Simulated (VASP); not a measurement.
Output of a VASP run:

File OUTCAR:
```
 ion  position               nearest neighbor table
   1  0.000  0.000  0.000-   5 3.02   5 3.02   5 3.02   4 3.02   5 3.02   4 3.02   4 3.02   4 3.02
                             2 3.15   3 3.15   2 3.15   3 3.15   2 3.15   2 3.15   3 3.15   3 3.15
   2  0.750  0.250  0.500-   4 2.30   5 2.30   4 2.30   5 2.30   3 2.74   3 2.74   3 2.74   3 2.74
                             1 3.15   1 3.15   1 3.15   1 3.15
   3  0.250  0.750  0.500-   4 2.30   5 2.30   4 2.30   5 2.30   2 2.74   2 2.74   2 2.74   2 2.74
                             1 3.15   1 3.15   1 3.15   1 3.15
   4  0.374  0.374  0.000-   3 2.30   2 2.30   2 2.30   3 2.30   5 2.51   1 3.02   1 3.02   1 3.02
                             1 3.02
   5  0.626  0.626  0.000-   3 2.30   2 2.30   2 2.30   3 2.30   4 2.51   1 3.02   1 3.02   1 3.02
                             1 3.02
  LATTYP: Found a body centered tetragonal cell.
 ALAT       =     3.8813800000
 C/A-ratio  =     2.5630497400
 Subroutine PRICEL returns:
 Original cell was already a primitive cell.
 Subroutine GETGRP returns: Found 16 space group operations
The static configuration has the point symmetry D_4h.
The dynamic configuration has the point symmetry D_4h.
 Subroutine INISYM returns: Found 16 space group operations
 Subroutine IBZKPT returns following result:
 Found     18 irreducible k-points:

 Following reciprocal coordinates:
            Coordinates               Weight
  0.000000  0.000000  0.000000      1.000000
  0.200000  0.000000 -0.000000      8.000000
  0.400000  0.000000 -0.000000      8.000000
  0.200000  0.200000 -0.000000      8.000000
  0.400000  0.200000 -0.000000     16.000000
 -0.400000  0.200000  0.000000     16.000000
 -0.200000  0.200000  0.000000      4.000000
  0.400000  0.400000 -0.000000      8.000000
 -0.400000  0.400000  0.000000      4.000000
  0.200000  0.200000  0.200000      8.000000
 -0.200000  0.200000  0.200000      4.000000
 -0.400000  0.400000  0.200000      8.000000
 -0.200000  0.400000  0.200000      8.000000
 -0.400000 -0.400000  0.200000      8.000000
 -0.200000 -0.400000  0.200000      8.000000
 -0.200000 -0.200000  0.200000      2.000000
 -0.400000  0.400000  0.400000      4.000000
 -0.400000 -0.400000  0.400000      2.000000
   k-points           NKPTS =     18   k-points in BZ     NKDIM =     18   number of bands    NBANDS=     33
   number of dos      NEDOS =    301   number of ions     NIONS =      5
   total plane-waves  NPLWV =  64000
   dimension x,y,z NGX =    40 NGY =   40 NGZ =   40
   dimension x,y,z NGXF=    80 NGYF=   80 NGZF=   80
   ions per type =               1   2   2
   PREC   = accura    normal or accurate (medium, high low for compatibility)
   ISTART =      0    job   : 0-new  1-cont  2-samecut
   ICHARG =      2    charge: 1-file 2-atom 10-const
   ISPIN  =      1    spin polarized calculation?
   LNONCOLLINEAR =      F non collinear calculations
   LSORBIT =      F    spin-orbit coupling
   INIWAV =      1    electr: 0-lowe 1-rand  2-diag
   ENCUT  =  400.0 eV  29.40 Ry    5.42 a.u.   9.26  9.26  9.26*2*pi/ulx,y,z
   NELM   =    100;   NELMIN=  2; NELMDL= -5     # of ELM steps
   EDIFF  = 0.1E-05   stopping-criterion for ELM
   LREAL  =      F    real-space projection
   NLSPLINE    = F    spline interpolate recip. space projectors
   LMAXMIX     =    6 max onsite mixed and CHGCAR
   VOSKOWN=      0    Vosko Wilk Nusair interpolation
   EDIFFG = 0.1E-04   stopping-criterion for IOM
   NSW    =      0    number of steps for IOM
   NBLOCK =      1;   KBLOCK =      1    inner block; outer block
   IBRION =     -1    ionic relax: 0-MD 1-quasi-New 2-CG
   NFREE  =      0    steps in history (QN), initial steepest desc. (CG)
   ISIF   =      2    stress and relaxation
   ISYM   =      2    0-nonsym 1-usesym 2-fastsym
   TEIN   =    0.0    initial temperature
   TEBEG  =    0.0;   TEEND  =   0.0 temperature during run
   SMASS  =  -3.00    Nose mass-parameter (am)
   PSTRESS=    0.0 pullay stress
   NELECT =      55.0000    total number of electrons
   EFERMI =   0.00;   METHOD = LEGACY
   ISMEAR =     1;   SIGMA  =   0.10  broadening in eV -4-tet -1-fermi 0-gaus
   IALGO  =     38    algorithm
   LDIAG  =      T    sub-space diagonalisation (order eigenvalues)
   IMIX   =      4    mixing-type and parameters
...
```

File OSZICAR:
```
       N       E                     dE             d eps       ncg     rms          rms(c)
DAV:   1     0.412566908068E+03    0.41257E+03   -0.21620E+04  1668   0.323E+03
DAV:   2     0.292994673242E+02   -0.38327E+03   -0.37467E+03  1775   0.870E+02
DAV:   3    -0.305091838260E+02   -0.59809E+02   -0.58709E+02  1801   0.236E+02
DAV:   4    -0.332094946288E+02   -0.27003E+01   -0.26570E+01  1798   0.592E+01
DAV:   5    -0.333059723032E+02   -0.96478E-01   -0.96020E-01  1768   0.870E+00    0.293E+01
DAV:   6    -0.410568417254E+02   -0.77509E+01   -0.77626E+01  1896   0.903E+01    0.287E+01
DAV:   7    -0.303653774516E+02    0.10691E+02   -0.49667E+01  1704   0.780E+01    0.118E+01
DAV:   8    -0.305958850947E+02   -0.23051E+00   -0.43685E+00  1960   0.122E+01    0.730E+00
DAV:   9    -0.304118837365E+02    0.18400E+00   -0.75951E-01  1928   0.968E+00    0.206E+00
DAV:  10    -0.304156356501E+02   -0.37519E-02   -0.69254E-02  1592   0.238E+00    0.554E-01
DAV:  11    -0.304153042708E+02    0.33138E-03   -0.95546E-03  2000   0.130E+00    0.258E-01
DAV:  12    -0.304149768433E+02    0.32743E-03   -0.82626E-04  1984   0.366E-01    0.111E-01
DAV:  13    -0.304149162945E+02    0.60549E-04   -0.24396E-04  2064   0.165E-01    0.391E-02
DAV:  14    -0.304149141990E+02    0.20955E-05   -0.27723E-05  2000   0.487E-02    0.706E-03
DAV:  15    -0.304149143696E+02   -0.17051E-06   -0.96891E-07   976   0.151E-02
   1 F= -.30414914E+02 E0= -.30413767E+02  d E =-.344205E-02
```

### OUTCAR
```
------------------------ aborting loop because EDIFF is reached ----------------------------------------
  FORCE on cell =-STRESS in cart. coord.  units (eV):
  Direction    XX          YY          ZZ          XY          YZ          ZX
  --------------------------------------------------------------------------------------
  Total        1.8979589      1.8979589      1.9268774      0.0000000      0.0000000      0.0000000
  in kB       40.5799835     40.5799835     41.1982849      0.0000000      0.0000000      0.0000000
  external PRESSURE =      40.7860840 kB  Pullay stress =       0.0000000 kB
  volume of cell :       74.94
      direct lattice vectors                 reciprocal lattice vectors
    -1.940690000  1.940690000  4.974085000     0.000000000  0.257640324  0.100521000
     1.940690000 -1.940690000  4.974085000     0.257640324  0.000000000  0.100521000
     1.940690000  1.940690000 -4.974085000     0.257640324  0.257640324  0.000000000
 POSITION                                       TOTAL-FORCE (eV/Angst)
 -----------------------------------------------------------------------------------
      0.00000      0.00000      0.00000        -0.000000     -0.000000      0.000000
      0.00000      1.94069      2.48704        -0.000000     -0.000000     -0.000000
      1.94069      0.00000      2.48704        -0.000000     -0.000000      0.000000
      0.00000      0.00000      3.72002         0.000000      0.000000      0.234848
      0.00000      0.00000      6.22815        -0.000000     -0.000000     -0.234848
 -----------------------------------------------------------------------------------
    total drift:                                0.000000      0.000000     -0.000000
  FREE ENERGIE OF THE ION-ELECTRON SYSTEM (eV)
  ---------------------------------------------------
  free  energy   TOTEN  =       -30.4149143696 eV

  energy  without entropy=      -30.4114723203  energy(sigma->0) =      -30.41376702
```
(Selected blocks of OUTCAR.)

### POSCAR
```
Lu(CoGe)2
1
   -1.9406900000     1.9406900000     4.9740850000
    1.9406900000    -1.9406900000     4.9740850000
    1.9406900000     1.9406900000    -4.9740850000
Lu Co Ge
1 2 2
Direct
  0.0000000000   0.0000000000   0.0000000000
  0.7500000000   0.2500000000   0.5000000000
  0.2500000000   0.7500000000   0.5000000000
  0.3739400000   0.3739400000   0.0000000000
  0.6260600000   0.6260600000   0.0000000000
```

Question: Reconstruct the remaining input files.

Answer: Several could match; the one computed here: the input of the run itself, PBE GGA, plane waves, VASP's PBE PAW potentials (set 64).

### INCAR
```
ALGO  =  Normal
EDIFF  =  1E-6
ENCUT  =  400
GGA  =  PE
ISIF  =  2
ISMEAR  =  1
LASPH  =  T
LCHARG  =  F
LMAXMIX  =  6
LREAL  =  F
LWAVE  =  F
NELM  =  100
PREC  =  Accurate
SIGMA  =  0.1
SYSTEM  =  Lu(CoGe)2
```

### KPOINTS
```
Automatic
0
G
5 5 5
0 0 0
```

POTCAR, in this order: Lu_3 Co Ge_d (PBE.64 set). Program: vasp_std.

The structure comes from a computed database's Co2LuGe2 entry (I4/mmm); how it stands against other phases isn't given here. The cell was not relaxed at this level. The k-mesh is coarse (spacing up to 0.46 per Å, 2π included), so the numbers may not be converged in it. The run is one of a series of settings (KPOINTS 5×5×5 Γ-centred mesh against the base run), some of them coarse on purpose. The run is not spin-polarised, so no magnetic state was tried. The electron count is odd and the run is not spin-polarised, which forces a metal.
